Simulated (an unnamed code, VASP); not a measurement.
**Cross-check of TePtS between VASP and the unnamed code**

Aim: how closely do two programs agree when they are given the same cell, functional and k mesh? The cell is taken from a series of runs on this material, whose earlier steps may have relaxed, scaled, displaced or heated it; both programs get it as it stands.

Program: the unnamed code. Level of theory: plane waves, with VASP 6.6.1 beside it; PBE. Results are calculated unless marked as measured.

## Step 1: Starting point

The cell holds 3 atoms: 1 Pt, 1 S and 1 Te. Its edges and angles: a = 3.696 Å, b = 3.696 Å, c = 30.000 Å, α = 90.0°, β = 90.0°, γ = 120.0°. Vacuum lies along c.

Coordinates:

```cif
data_structure
_symmetry_space_group_name_H-M 'P 1'
_symmetry_Int_Tables_number 1
_cell_length_a 3.6964
_cell_length_b 3.6964
_cell_length_c 30.0000
_cell_angle_alpha 90.000
_cell_angle_beta 90.000
_cell_angle_gamma 120.000
_cell_volume 354.98
loop_
_atom_site_label
_atom_site_type_symbol
_atom_site_fract_x
_atom_site_fract_y
_atom_site_fract_z
_atom_site_occupancy
Pt1 Pt 0.00000 0.00000 0.33537 1
S2 S 0.33333 0.66667 0.37661 1
Te3 Te 0.66667 0.33333 0.28469 1
```

## Step 2: unnamed code: zone-centre phonons, PBE, pair 1

The unnamed code runs on its PAW soft_1 files.

Second derivatives magnify differences that forces hide, and they need a tight electronic threshold.

Contents of input.yaml:

```yaml
crystal:
  lattice:
    - [3.6963773488, 0.0, 0.0]
    - [-1.8481886744, 3.2011566861, 0.0]
    - [0.0, 0.0, 30.0]
  atoms:
    - { symbol: Pt, position: [0.0, 0.0, 0.335367119] }
    - { symbol: S, position: [0.3333333333, 0.6666666667, 0.3766069321] }
    - { symbol: Te, position: [0.6666666667, 0.3333333333, 0.2846926155] }
  periodic: [true, true, false]
kpoints:
  mp_grid: { grid: [9, 9, 1] }
hamiltonian:
  xc: pbe
  pseudopotentials: { kind: paw, paw: { folder: soft_1 } }
scf:
  occupations: { method: fixed }
output:
  eigenvalues: true
phonons:
  method: dfpt
```

On the command line:

```console
$ dft run input.yaml --threads 4 --pin off --max-ram 16384MiB --backend cpu --events-out ev --progress --plain --runs-dir out
```

Numbers of over 12 decimals in the logs are rounded to 6 here.

Output:

```text
Engine: dft, aarch64-unknown-linux-gnu
Pseudopotentials: kind: paw
Pseudopotential: Pt, paw, valence charge 18, recommended cutoff 420 eV (normal), soft_1/Pt.paw
Pseudopotential: S, paw, valence charge 6, recommended cutoff 420 eV (normal), soft_1/S.paw
Pseudopotential: Te, paw, valence charge 16, recommended cutoff 420 eV (normal), soft_1/Te.paw
Functional definition: PBE
  parameter kappa = 0.804
  parameter beta = 0.066725
  exchange = pbe_x(kappa = kappa, mu = beta*pi^2/3)
  correlation = pbe_c(beta = beta)
Crystal: 3 atoms, lattice volume = 354.980 Å³
Basis set: ecut = 420 eV, 6977 PW (Γ), exchange–correlation on 50×50×432 points (8 copies of the dense FFT grid, shifted against one another)
Bands: 24, of which v1, the nominal top of the filled ones, is band 20 counted from 1 (19 counted from 0)
Symmetry: 6 space group operations
k-points: 25 of 81 (irreducible under 2 space group operations, time reversal used)
Non-local potential: Pt, projectors of the file, l = 0: 3, l = 1: 2, l = 2: 2, l = 3: 1
Non-local potential: S, projectors of the file, l = 0: 2, l = 1: 2, l = 2: 1
Non-local potential: Te, projectors of the file, l = 0: 2, l = 1: 2, l = 2: 2, l = 3: 1
PAW form: soft (Blöchl's): semilocal exchange-correlation on the pseudo side does not see the compensation charge
PAW one-centre angular grid: Pt, 590 points (default); XC on 64 Gauss nodes
PAW one-centre angular grid: S, 110 points (default); XC on 64 Gauss nodes
PAW one-centre angular grid: Te, 590 points (default); XC on 64 Gauss nodes
Initial density: superposition of atomic densities (neutral atoms: chi_scale 0, normalization atom)
Initial wavefunctions: pseudopotential atomic-orbital guess
Functional: x = pbe(κ = 0.804, μ = 0.219515), c = pbe(β = 0.066725)
SCF iter   1: F=—  HF=-20408.589779 eV  |F-HF|=—  |Δ(HF+E_count)|=         —  Δρ=3.28e-2  dr2=5.99e0  ethr=3.10e-3  ⟨swp⟩=7.6  Hψ=3323  notcnv=0  defer=48
preconditioner: auto → Resta (q_TF=auto, 1.896 Å⁻¹)  ε∞=2.2  [insulator: Δε(μ)=1.294 eV  Ē_g=8.471 eV  n_scr=18 (ndim 8)  ℏωp=9.2 eV  f_vac=0.774  ε∞_Penn≈2.2  vacuum switching on, ρ_ref=5.2e-3 e/Å³]
SCF iter   2: F=—  HF=-20408.786530 eV  |F-HF|=—  |Δ(HF+E_count)|=   1.97e-1  Δρ=2.64e-2  dr2=1.49e1  ethr=3.10e-3  ⟨swp⟩=5.3  Hψ=1852  notcnv=0  defer=50  recentre
SCF iter   3: F=—  HF=-20407.822859 eV  |F-HF|=—  |Δ(HF+E_count)|=   9.64e-1  Δρ=1.40e-2  dr2=2.46e0  ethr=3.10e-3  ⟨swp⟩=6.2  Hψ=1847  notcnv=0  defer=50
SCF iter   4: F=—  HF=-20407.599486 eV  |F-HF|=—  |Δ(HF+E_count)|=   2.23e-1  Δρ=8.57e-3  dr2=1.55e-1  ethr=3.10e-3  ⟨swp⟩=3.4  Hψ=898  notcnv=0  defer=47
SCF iter   5: F=—  HF=-20407.637657 eV  |F-HF|=—  |Δ(HF+E_count)|=   3.82e-2  Δρ=4.57e-3  dr2=5.82e-1  ethr=3.87e-4  ⟨swp⟩=4.4  Hψ=1320  notcnv=0  defer=50  recentre
SCF iter   6: F=—  HF=-20407.593789 eV  |F-HF|=—  |Δ(HF+E_count)|=   4.39e-2  Δρ=3.58e-3  dr2=2.28e-2  ethr=3.87e-4  ⟨swp⟩=3.8  Hψ=1061  notcnv=0  defer=50
SCF iter   7: F=—  HF=-20407.591374 eV  |F-HF|=—  |Δ(HF+E_count)|=   2.42e-3  Δρ=8.16e-4  dr2=1.46e-3  ethr=5.71e-5  ⟨swp⟩=3.1  Hψ=1176  notcnv=0  defer=50
SCF iter   8: F=—  HF=-20407.591250 eV  |F-HF|=—  |Δ(HF+E_count)|=   1.24e-4  Δρ=1.74e-4  dr2=1.76e-4  ethr=3.64e-6  ⟨swp⟩=3.7  Hψ=1309  notcnv=0  defer=50
SCF iter   9: F=—  HF=-20407.591262 eV  |F-HF|=—  |Δ(HF+E_count)|=   1.22e-5  Δρ=7.59e-5  dr2=3.67e-5  ethr=4.40e-7  ⟨swp⟩=3.0  Hψ=1271  notcnv=0  defer=50
SCF iter  10: F=—  HF=-20407.591260 eV  |F-HF|=—  |Δ(HF+E_count)|=   1.79e-6  Δρ=8.72e-6  dr2=3.12e-7  ethr=9.16e-8  ⟨swp⟩=3.0  Hψ=1199  notcnv=0  defer=50
SCF iter  11: F=—  HF=-20407.591364 eV  |F-HF|=—  |Δ(HF+E_count)|=   1.04e-4  Δρ=4.00e-6  dr2=1.76e-7  ethr=7.79e-10  ⟨swp⟩=4.2  Hψ=1585  notcnv=0  defer=50
SCF iter  12: F=—  HF=-20407.591364 eV  |F-HF|=—  |Δ(HF+E_count)|=   2.55e-9  Δρ=2.53e-6  dr2=6.99e-8  ethr=4.41e-10  ⟨swp⟩=2.3  Hψ=865  notcnv=0  defer=50
SCF iter  13: F=—  HF=-20407.591364 eV  |F-HF|=—  |Δ(HF+E_count)|=   4.51e-9  Δρ=9.61e-7  dr2=5.52e-9  ethr=1.75e-10  ⟨swp⟩=2.0  Hψ=776  notcnv=0  defer=50
SCF iter  14: F=—  HF=-20407.591364 eV  |F-HF|=—  |Δ(HF+E_count)|=   1.90e-9  Δρ=2.28e-7  dr2=2.30e-10  ethr=1.38e-11  ⟨swp⟩=3.7  Hψ=1306  notcnv=0  defer=50
SCF iter  15: F=-20407.591364 eV  HF=-20407.591364 eV  |F-HF|=2.18e-11  |Δ(HF+E_count)|=  1.86e-10  Δρ=6.17e-8  dr2=1.49e-11  ethr=1.00e-12  ⟨swp⟩=25.2  Hψ=6868  notcnv=0
SCF 1 converged in 15 iterations: F = -20407.591364 eV  dr2 = 1.49e-11
  greatest PAW one-centre occupation: 1.000 electrons in one spin orbital (limit 2), on the Pt atom at site 0 (counted from 0), in its partial waves of l = 0
DFPT response loops at Γ: preconditioner auto → none (the input reference at scf.mixing.eps_inf says where Resta's filter doesn't serve); β = 0.50; Broyden in place of MSR1
SCF converged after 15 iterations
Free energy (F): -20407.591364 eV
Harris-Foulkes:  -20407.591364 eV  (|F-HF|=2.18e-11)
Internal energy: -20407.591364 eV  (E = F + TS)
E sigma→0 (E₀):  -20407.591364 eV
Fermi energy:    -5.346643 eV
--- Per-component energies (eV) ---
  E_band       = -1205.032412
  E_kinetic    = 873.790040
  E_local      = -79902.900454  (includes V_loc(G=0)·N_el)
  E_nonlocal   = 303.693897
  E_hartree    = 39349.782722
  E_xc         = -443.253043
  E_vxc        = -455.410011  (∫ρ·V_xc dr)
  E_paw        = -14763.820954  (= ΣΔE_a)
  E_vpaw       = -723.772779  (= ΣTr[D̂ρ^β])
  E_aug_tail   = 0.001202  (compensation charges beyond the density's cutoff)
  E_ewald      = 34175.115227
  E_smearing   = -0.000000  (= −TS)
  E_closure    = 0.000000  (closes the sum)
  Σ components = -20407.591364   (vs F -20407.591364, Δ=0.00e0)
--- Band table (eV; the first three rows and the last of 25) ---
  k-point 0: bands = [... 16 lower, -7.4527, -6.0471, -5.3466, -5.3466, -2.4637 (-2.4637°), -2.4637 (-2.4637°), -1.5773, -0.5292]
  k-point 1: bands = [... 16 lower, -7.5463, -6.1671, -5.4517, -5.3811, -3.3439, -2.6951, -1.2961, -0.2126]
  k-point 2: bands = [... 16 lower, -7.8896, -6.3620, -5.6697, -5.6610, -4.2790, -2.9889, -0.6811, -0.0014]
  k-point 24: bands = [... 16 lower, -7.8497, -7.3389, -6.9997, -5.8535, -4.4387, -3.4144, -0.1197, 0.6352]
  ° read free of the cell's end (the report's vacuum.weakly_bound_levels)
--- Phonons (Γ-DFPT): 6 representative perturbations + reference, on 25 of 81 k-points (Σ response iterations 27) ---
  k mesh reduced under 2 symmetry operations, with k and −k counted as one. Each operation leaves every solved perturbation unchanged. A smaller set is not used because it would not reduce the number of displacements times k-points to solve
  ASR residual: 7.281e-5 → 0.000e0 eV/Å²; symmetrization residual: 1.289e-5 eV/Å²
  ASR residual per site (eV/Å²): 7.28e-5 4.21e-5 5.65e-5
  Γ frequencies (cm⁻¹): 0.00 0.00 0.00 166.76 166.76 176.33 260.03 260.03 297.02
  non-analytic LO–TO correction: not included (Born effective charges unavailable; polar crystals: no LO–TO splitting at Γ)
```

It took 54 s on 4 threads of Arm Neoverse V1, shared host; peak memory 1.2 GiB.

[end of part 1 of 3]

[Lines on the potential files, build, host, timing and source positions are cut from VASP's logs without a mark.]

[Logs are printed without paths, hosts, clocks, repeated set-up lines and the standing remarks that a program may print on its own settings, such as how far it seeks lower states.]

[Hosts, paths, dates, database ids (printed as entryN), source tags and the programs' standing remarks are cut or masked in the printed files.]

[VASP runs that did not converge can be left out without a line of their own.]
